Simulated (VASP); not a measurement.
OSZICAR of a VASP run on MnO2 (rutile):

OSZICAR:
```
       N       E                     dE             d eps       ncg     rms          rms(c)
DAV:   1     0.640848435619E+03    0.64085E+03   -0.28683E+04  7376   0.199E+03
DAV:   2     0.193719612861E+02   -0.62148E+03   -0.58483E+03  7818   0.558E+02
DAV:   3    -0.615544244522E+02   -0.80926E+02   -0.79094E+02  8998   0.190E+02
DAV:   4    -0.646319503824E+02   -0.30775E+01   -0.28521E+01  8502   0.329E+01
DAV:   5    -0.646881605785E+02   -0.56210E-01   -0.56139E-01  7514   0.519E+00    0.405E+01
DAV:   6    -0.645233408594E+02    0.16482E+00   -0.19475E+02  8946   0.120E+02    0.649E+01
DAV:   7    -0.503239417418E+02    0.14199E+02   -0.15745E+02  9570   0.127E+02    0.189E+01
DAV:   8    -0.482321241750E+02    0.20918E+01   -0.10039E+01  7664   0.288E+01    0.805E+00
DAV:   9    -0.477800782266E+02    0.45205E+00   -0.21886E+00  9724   0.147E+01    0.301E+00
DAV:  10    -0.477973543424E+02   -0.17276E-01   -0.21956E-01  7446   0.412E+00    0.167E+00
DAV:  11    -0.477875478504E+02    0.98065E-02   -0.38924E-02  7514   0.246E+00    0.442E-01
DAV:  12    -0.477889503560E+02   -0.14025E-02   -0.42366E-03  8302   0.508E-01    0.306E-01
DAV:  13    -0.477885152184E+02    0.43514E-03   -0.80333E-04  7970   0.383E-01    0.148E-01
DAV:  14    -0.477884428301E+02    0.72388E-04   -0.19888E-04  9088   0.187E-01    0.503E-02
DAV:  15    -0.477884296016E+02    0.13229E-04   -0.12211E-04  8624   0.144E-01    0.224E-02
DAV:  16    -0.477884302659E+02   -0.66438E-06   -0.13374E-05  7410   0.347E-02    0.159E-02
DAV:  17    -0.477884290874E+02    0.11786E-05   -0.56944E-06  9184   0.334E-02    0.321E-03
DAV:  18    -0.477884290370E+02    0.50337E-07   -0.70499E-07  6750   0.590E-03
   1 F= -.47788429E+02 E0= -.47788548E+02  d E =-.477884E+02  mag=    -0.0000
       N       E                     dE             d eps       ncg     rms          rms(c)
DAV:   1    -0.478007061948E+02   -0.12277E-01   -0.41302E+00  7200   0.141E+01    0.107E+00
DAV:   2    -0.478020797229E+02   -0.13735E-02   -0.13328E-01  8264   0.314E+00    0.800E-01
DAV:   3    -0.477989867826E+02    0.30929E-02   -0.18183E-02 10234   0.182E+00    0.533E-01
DAV:   4    -0.477961417712E+02    0.28450E-02   -0.84626E-03  9570   0.104E+00    0.207E-01
DAV:   5    -0.477960921778E+02    0.49593E-04   -0.16230E-03  7900   0.379E-01    0.891E-02
DAV:   6    -0.477960896238E+02    0.25540E-05   -0.84466E-05  7924   0.737E-02    0.491E-02
DAV:   7    -0.477960845448E+02    0.50790E-05   -0.16428E-05  8934   0.372E-02    0.183E-02
DAV:   8    -0.477960852532E+02   -0.70839E-06   -0.51925E-06  8496   0.226E-02    0.573E-03
DAV:   9    -0.477960853145E+02   -0.61353E-07   -0.39415E-07  6876   0.630E-03
   2 F= -.47796085E+02 E0= -.47796191E+02  d E =-.765628E-02  mag=    -0.0000
       N       E                     dE             d eps       ncg     rms          rms(c)
DAV:   1    -0.477961210898E+02   -0.35837E-04   -0.11135E-02  7200   0.733E-01    0.558E-02
DAV:   2    -0.477961234752E+02   -0.23854E-05   -0.35180E-04  8276   0.159E-01    0.403E-02
DAV:   3    -0.477961156202E+02    0.78550E-05   -0.46810E-05 10264   0.915E-02    0.279E-02
DAV:   4    -0.477961083642E+02    0.72560E-05   -0.23734E-05  9726   0.556E-02    0.115E-02
DAV:   5    -0.477961080680E+02    0.29622E-06   -0.45792E-06  7998   0.215E-02    0.454E-03
DAV:   6    -0.477961080442E+02    0.23737E-07   -0.25808E-07  5694   0.434E-03
   3 F= -.47796108E+02 E0= -.47796215E+02  d E =-.767901E-02  mag=     0.0000
```

Task: Which electronic solver shows in the log?

Result: It is blocked Davidson (ALGO = Normal, or the opening steps of other solvers). The INCAR had ALGO = Normal.

Task: How was spin treated?

Result: Collinear spin (ISPIN = 2): the summary line carries one mag value, 0.00 μB in the cell. That zero is a cancellation, not a lack of magnetism: the run was started antiferromagnetic and ended so, with moments of about +2.5 and -2.5 μB on the two Mn atoms.

Task: Can the final energy be trusted as converged?

Result: The run converged. It stopped with EDIFF = 1E-7, NELM = 100, NSW = 30 and EDIFFG = -0.01 after 3 ionic steps (PW91 GGA, plane waves, VASP's PBE PAW potentials (set 64)).

The compound is MnO2 in the rutile structure. This cell is one point of a volume scan, at 1.06 of the reference volume. Symmetry was kept, so distortions that lower it aren't found.
